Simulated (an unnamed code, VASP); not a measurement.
# One calculation of PdS2, two programs

The input INCAR:

```
SYSTEM = PdS2
PREC = Accurate ; ENCUT = 520
EDIFF = 1E-7 ; ISMEAR = 0
SIGMA = 0.05 ; LREAL = .FALSE.
LASPH = .TRUE. ; NELM = 60
ALGO = Normal ; ISIF = 2
LWAVE = .FALSE. ; LCHARG = .FALSE.
LDIPOL = .TRUE. ; IDIPOL = 3
DIPOL = 0.5 0.5 0.292 ; GGA = PE
IVDW = 12 ; NBANDS = 18
```

The input KPOINTS:

```
Automatic mesh
0
G
  9 9 1
  0 0 0
```

File POSCAR:

```
PdS2
1.0
    3.5116056097      0.0000000000      0.0000000000
   -1.7558028048      3.0411396661      0.0000000000
    0.0000000000      0.0000000000     18.0156189120
Pd S
1 2
Direct
    0.0000000000      0.0000000000      0.2918472844
    0.3333333333      0.6666666667      0.3616650055
    0.6666666667      0.3333333333      0.2220295633
```

Input for the unnamed code:

```yaml
crystal:
  lattice:
    - [3.5116056097, 0.0, 0.0]
    - [-1.7558028048, 3.0411396661, 0.0]
    - [0.0, 0.0, 18.015618912]
  atoms:
    - { symbol: Pd, position: [0.0, 0.0, 0.2918472844] }
    - { symbol: S, position: [0.3333333333, 0.6666666667, 0.3616650055] }
    - { symbol: S, position: [0.6666666667, 0.3333333333, 0.2220295633] }
basis:
  ecutwfc: 420
kpoints:
  mp_grid: { grid: [9, 9, 1] }
hamiltonian:
  xc: pbe
  dispersion: d3bj
scf:
  occupations: { method: gaussian, width: 0.05 }
output:
  forces: true
  eigenvalues: true
efield:
  axis: 3
  dipole_correction: true
  ramp_width: 0.04
```

Alike in both runs: task single point; functional PBE; dispersion D3(BJ); k mesh 9 × 9 × 1; occupations gaussian, width 0.05 eV; no spin polarisation.

```csv
,VASP,unnamed code
version,VASP 6.6.1,unnamed code
potentials or method,"VASP PAW PBE potentials, release 64 (Pd, S)","scalar-relativistic, plane waves, PAW"
plane-wave cutoff (eV),520,420
valence electrons in the cell,22,30
```

The unnamed code gave:

- gap on the k mesh at the Fermi level (eV): 1.22
- least direct gap on the mesh (eV): 1.45
- rms of the force components (eV/Å): 0.000

**Question.** Which values does VASP return?

**Answer.** gap on the k mesh at the Fermi level (eV): 1.21; least direct gap on the mesh (eV): 1.45; rms of the force components (eV/Å): 0.013.

Atom by atom the forces differ by 0.013 eV/Å (rms over components). The functional is the same, so the differences come from potentials, cutoffs and numerics. The two sets of potentials don't hold the same shells in valence.
